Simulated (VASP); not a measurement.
Sc has the hexagonal space group P6₃/mmc (No. 194), the hcp (Mg type) structure, Pearson symbol hP2. Cell: a = 3.332 Å, b = 3.332 Å, c = 5.187 Å, α = 90.00°, β = 90.00°, γ = 120.00°. Sc on 2c has 12 Sc at 3.229–3.332 Å (anticuboctahedral). (Neighbours: up to the widest gap in distance over summed covalent radii, below 1.35, at either atom.)

Computed with r2SCAN meta-GGA, VASP's PBE PAW potentials (set 64) (plane waves; VASP). Settings: 480 eV cut-off, 12×12×8 Γ-centred mesh, first-order Methfessel-Paxton smearing of 0.10 eV, potentials Sc_sv.

Each relaxation starts from this cell; other phases were not tried.

Question: The cell is relaxed at 1 GPa. What happens?

Answer: The volume per atom goes from 24.94 to 24.52 Å³ (-1.7 %), and the cell becomes a = 3.3129 Å, b = 3.3129 Å, c = 5.1597 Å, α = 90.00°, β = 90.00°, γ = 120.00°, space group P6_3/mmc.

Question: The cell is relaxed at 30 GPa. What happens?

Answer: The volume per atom goes from 24.94 to 17.98 Å³ (-27.9 %), and the cell becomes a = b = 3.0158 Å, c = 4.5664 Å, α = β = 90.00°, γ = 120.00°, space group P6_3/mmc.

Failed runs are left out, and for metals the shear rows, which the mesh's noise covers.

The compound is Sc in the hcp structure.
